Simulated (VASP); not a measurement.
Method: LDA (Ceperley-Alder, Perdew-Zunger), VASP's LDA PAW potentials (set 64) (plane waves; VASP).

A VASP calculation is set up with these files.

KPOINTS:
```
Automatic mesh
0
Gamma
10 10 6
0 0 0
```

**POSCAR**
```
HfS2
1
    1.7139375692    -2.9686264851    -0.0000000000
    1.7139375692     2.9686264851     0.0000000000
    0.0000000000    -0.0000000000     5.2461942183
Hf S
1 2
Direct
  0.0000000000   0.0000000000   0.0000000000
  0.3333330000   0.6666670000   0.2805840012
  0.6666670000   0.3333330000   0.7194159988
```

**INCAR**
```
SYSTEM  =  HfS2
PREC  =  Accurate; ENCUT  =  500; LREAL  =  .FALSE.
LASPH  =  .TRUE.
EDIFF  =  1E-6; NELM  =  100; ALGO  =  Normal
LMAXMIX  =  6
ISMEAR  =  1; SIGMA  =  0.1
IBRION  =  2; NSW  =  40; ISIF  =  3
EDIFFG  =  -0.02; PSTRESS  =  100
LWAVE  =  .FALSE.; LCHARG  =  .FALSE.
```

POTCAR, in this order: Hf_pv S (LDA.64 set). Program: vasp_std.

Output of the run:

File OSZICAR:
```
       N       E                     dE             d eps       ncg     rms          rms(c)
DAV:   1     0.869438686208E+02    0.86944E+02   -0.11197E+04  2160   0.130E+03
DAV:   2    -0.215893974261E+02   -0.10853E+03   -0.10654E+03  2825   0.263E+02
DAV:   3    -0.260205879549E+02   -0.44312E+01   -0.44205E+01  2944   0.475E+01
DAV:   4    -0.260632878832E+02   -0.42700E-01   -0.42692E-01  2840   0.553E+00
DAV:   5    -0.260640621133E+02   -0.77423E-03   -0.77415E-03  3028   0.672E-01    0.623E+01
DAV:   6    -0.247869855848E+02    0.12771E+01   -0.42623E+00  2678   0.106E+01    0.431E+01
DAV:   7    -0.247134012323E+02    0.73584E-01   -0.15683E+00  2965   0.794E+00    0.370E+00
DAV:   8    -0.246603682122E+02    0.53033E-01   -0.24545E-01  2685   0.334E+00    0.199E+00
DAV:   9    -0.246552032508E+02    0.51650E-02   -0.41048E-02  2939   0.124E+00    0.506E-01
DAV:  10    -0.246553588293E+02   -0.15558E-03   -0.25084E-03  2825   0.340E-01    0.258E-01
DAV:  11    -0.246554044305E+02   -0.45601E-04   -0.42477E-04  2965   0.136E-01    0.265E-01
DAV:  12    -0.246553553232E+02    0.49107E-04   -0.20693E-04  2790   0.896E-02    0.362E-02
DAV:  13    -0.246553561129E+02   -0.78974E-06   -0.12227E-05  3014   0.246E-02    0.150E-02
DAV:  14    -0.246553561109E+02    0.20286E-08   -0.50487E-07  1969   0.458E-03
   1 F= -.21323284E+02 E0= -.21323374E+02  d E =-.213233E+02
       N       E                     dE             d eps       ncg     rms          rms(c)
DAV:   1    -0.246508040359E+02    0.45521E-02   -0.18574E-02  2202   0.992E-01    0.346E-01
DAV:   2    -0.246504661129E+02    0.33792E-03   -0.16264E-03  2854   0.244E-01    0.772E-02
DAV:   3    -0.246504042710E+02    0.61842E-04   -0.11080E-04  2741   0.768E-02    0.376E-02
DAV:   4    -0.246503870060E+02    0.17265E-04   -0.41655E-05  2944   0.482E-02    0.389E-02
DAV:   5    -0.246503866614E+02    0.34466E-06   -0.12678E-06  1997   0.922E-03
   2 F= -.21323376E+02 E0= -.21323454E+02  d E =-.911520E-04
       N       E                     dE             d eps       ncg     rms          rms(c)
DAV:   1    -0.246508573331E+02   -0.47033E-03   -0.17092E-04  2244   0.943E-02    0.355E-02
DAV:   2    -0.246508542774E+02    0.30558E-05   -0.14232E-05  2846   0.229E-02    0.860E-03
DAV:   3    -0.246508536822E+02    0.59519E-06   -0.10306E-06  1696   0.763E-03
   3 F= -.21323377E+02 E0= -.21323457E+02  d E =-.930280E-04
       N       E                     dE             d eps       ncg     rms          rms(c)
DAV:   1    -0.246541259722E+02   -0.32717E-02   -0.12773E-02  2174   0.840E-01    0.153E-01
DAV:   2    -0.246539385320E+02    0.18744E-03   -0.68004E-04  2911   0.176E-01    0.643E-02
DAV:   3    -0.246539027188E+02    0.35813E-04   -0.77845E-05  2762   0.573E-02    0.372E-02
DAV:   4    -0.246538946467E+02    0.80721E-05   -0.98643E-06  2846   0.214E-02    0.247E-02
DAV:   5    -0.246538935455E+02    0.11011E-05   -0.23070E-06  1907   0.111E-02    0.851E-03
DAV:   6    -0.246538935543E+02   -0.87225E-08   -0.29469E-07  1234   0.453E-03
   4 F= -.21323389E+02 E0= -.21323463E+02  d E =-.113354E-04
```

**OUTCAR**
```
------------------------ aborting loop because EDIFF is reached ----------------------------------------
  FORCE on cell =-STRESS in cart. coord.  units (eV):
  Direction    XX          YY          ZZ          XY          YZ          ZX
  --------------------------------------------------------------------------------------
  Total        3.3286907      3.3286893      3.2785426      0.0000000      0.0000000     -0.0000000
  in kB       99.9455310     99.9454915     98.4398110      0.0000000      0.0000000     -0.0000000
  external PRESSURE =      -0.5563888 kB  Pullay stress =     100.0000000 kB
  volume of cell :       53.36
      direct lattice vectors                 reciprocal lattice vectors
     1.711547637 -2.964486881 -0.000000000     0.292133265 -0.168663253  0.000000000
     1.711547637  2.964486881  0.000000000     0.292133265  0.168663253  0.000000000
    -0.000000000  0.000000000  5.258381848     0.000000000 -0.000000000  0.190172572
  FREE ENERGIE OF THE ION-ELECTRON SYSTEM (eV)
  ---------------------------------------------------
  free  energy   TOTEN  =       -24.6538935543 eV

  energy  without entropy=      -24.6541155331  energy(sigma->0) =      -24.65396755
  enthalpy is  TOTEN    =       -21.3233888050 eV   P V=        3.3305047493

 reached required accuracy - stopping structural energy minimisation
```
(Selected blocks of OUTCAR.)

File CONTCAR:
```
HfS2
   1.00000000000000
     1.7115476372079022   -2.9644868805167670   -0.0000000000000000
     1.7115476372079022    2.9644868805167670    0.0000000000000000
    -0.0000000000000000    0.0000000000000000    5.2583818476021023
  Hf              S
     1     2
Direct
     1.0000000000000000    1.0000000000000000    1.0000000000000000
     0.3333330000000032    0.6666669999999968    0.2805973705016505
     0.6666669999999968    0.3333330000000032    0.7194026294983494
```

The compound is HfS2 in the 1T layered structure. This run relaxes it under an external pressure of 10 GPa. Symmetry was kept, so distortions that lower it aren't found.
